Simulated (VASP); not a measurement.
# VSeS (2H VSSe monolayer) in VASP: notebook, part 2 of 2

VASP 6.6.1. The steps go on from the part before.

**3. Single point, PBE, collinear spin, ferromagnetic start**

INCAR reads:

```
SYSTEM = VSeS
ALGO = Normal ; EDIFF = 1E-7
ENCUT = 520 ; GGA = PE
ISIF = 2 ; ISMEAR = -1
ISPIN = 2 ; LASPH = .TRUE.
LCHARG = .FALSE. ; LMAXMIX = 4
LORBIT = 11 ; LREAL = .FALSE.
LWAVE = .FALSE. ; MAGMOM = 2 0 0
NBANDS = 24 ; NELM = 150
PREC = Accurate ; SIGMA = 0.05
```

KPOINTS reads:

```
k-points
0
G
  8 8 1
  0 0 0
```

POSCAR reads:

```
VSeS
1.0
    3.2614670916      0.0000000000      0.0000000000
   -1.6307335458      2.8245133549      0.0000000000
    0.0000000000      0.0000000000     16.4300000000
V S Se
1 1 1
Direct
    0.0000000000      0.0000000000      0.5048374100
    0.3333333333      0.6666666667      0.5914056227
    0.3333333333      0.6666666667      0.4037569673
```

Potentials or basis: VASP PAW PBE potentials, release 64 (V_sv, S, Se).

Run with:

```sh
cat potpaw_PBE.64/V_sv/POTCAR potpaw_PBE.64/S/POTCAR potpaw_PBE.64/Se/POTCAR > POTCAR
mpirun -np 1 vasp_std > vasp.out
```

OUTCAR:

```text
SYSTEM = VSeS
   EDIFF = 1E-7
   ENCUT = 520
   GGA = PE
   ISIF = 2
   ISMEAR = -1
   ISPIN = 2
   LASPH = .TRUE.
   LORBIT = 11
   LREAL = .FALSE.
   NELM = 150
   PREC = Accurate

 ion  position               nearest neighbor table
   1  0.000  0.000  0.505-   2 2.36   2 2.36   2 2.36   3 2.51   3 2.51   3 2.51
   2  0.333  0.667  0.591-   1 2.36   1 2.36   1 2.36
   3  0.333  0.667  0.404-   1 2.51   1 2.51   1 2.51

  LATTYP: Found a hexagonal cell.
 ALAT       =     3.2614670916
 C/A-ratio  =     5.0376102345

  Lattice vectors:

 A1 = (   3.2614670916,   0.0000000000,   0.0000000000)
 A2 = (  -1.6307335458,   2.8245133549,   0.0000000000)
 A3 = (   0.0000000000,   0.0000000000,  16.4300000000)

Analysis of symmetry for initial positions (statically):
=====================================================================
 Subroutine PRICEL returns:
 Original cell was already a primitive cell.

[... 458 lines left out ...]
      6     -14.4353      1.00000
[... 259 lines left out ...]
     23       9.2208      0.00000
     24       9.3256      0.00000

------------------------ aborting loop because EDIFF is reached ----------------------------------------

  FORCE on cell =-STRESS in cart. coord.  units (eV):
  Direction    XX          YY          ZZ          XY          YZ          ZX
  --------------------------------------------------------------------------------------
  -------------------------------------------------------------------------------------
  Total       -0.0529770     -0.0529770     -0.0863221     -0.0000000      0.0000000     -0.0000000
  in kB       -0.5607946     -0.5607946     -0.9137731     -0.0000000      0.0000000     -0.0000000
  external PRESSURE =      -0.6784541 kB  Pullay stress =       0.0000000 kB

 VOLUME and BASIS-vectors are now :
 -----------------------------------------------------------------------------
  energy-cutoff  :      520.00
  volume of cell :      151.35
      direct lattice vectors                 reciprocal lattice vectors
     3.261467092  0.000000000  0.000000000     0.306610483  0.177021645  0.000000000
    -1.630733546  2.824513355  0.000000000     0.000000000  0.354043290  0.000000000
     0.000000000  0.000000000 16.430000000     0.000000000  0.000000000  0.060864273

 POSITION                                       TOTAL-FORCE (eV/Angst)
 -----------------------------------------------------------------------------------
      0.00000      0.00000      8.29448        -0.000000      0.000000      0.041300
     -0.00000      1.88301      9.71679        -0.000000     -0.000000     -0.046085
     -0.00000      1.88301      6.63373         0.000000     -0.000000      0.004784
 -----------------------------------------------------------------------------------
    total drift:                                0.000000     -0.000000      0.000296

  FREE ENERGIE OF THE ION-ELECTRON SYSTEM (eV)
  ---------------------------------------------------
  free  energy   TOTEN  =       -19.0103664382 eV

  energy  without entropy=      -19.0024077071  energy(sigma->0) =      -19.00638707

 total charge

# of ion       s       p       d       tot
------------------------------------------
    1        2.239   6.219   3.044  11.501
    2        1.360   2.347   0.000   3.707
    3        1.483   2.311   0.048   3.842
--------------------------------------------------
tot          5.082  10.877   3.091  19.050

 magnetization (x)

# of ion       s       p       d       tot
------------------------------------------
    1        0.010   0.012   0.860   0.882
    2       -0.001  -0.021   0.000  -0.021
    3       -0.001  -0.068   0.004  -0.065
--------------------------------------------------
tot          0.008  -0.077   0.863   0.795
```

Run time: 1.7 min. Hardware: 1 thread of AMD EPYC 7R43 (Zen 3), shared host; peak memory 0.3 GiB.

What came out:

```
Free energy                                           : -19.0104 eV
Largest force                                         : 0.046 eV/Å
Net moment                                            : 0.93 μB per cell
Site moments                                          : V +0.88; S -0.02; Se -0.07 μB
Valence electrons inside the program's atomic spheres : V 11.50; S 3.71; Se 3.84
```

Forces in eV/Å, atoms in the order of the input:
```
V    0.000  0.000  0.041
S    0.000  0.000 -0.046
Se   0.000  0.000  0.005
```

With open d or f shells a metallic result of PBE can be an artefact of self-interaction; +U or a hybrid may open a gap.
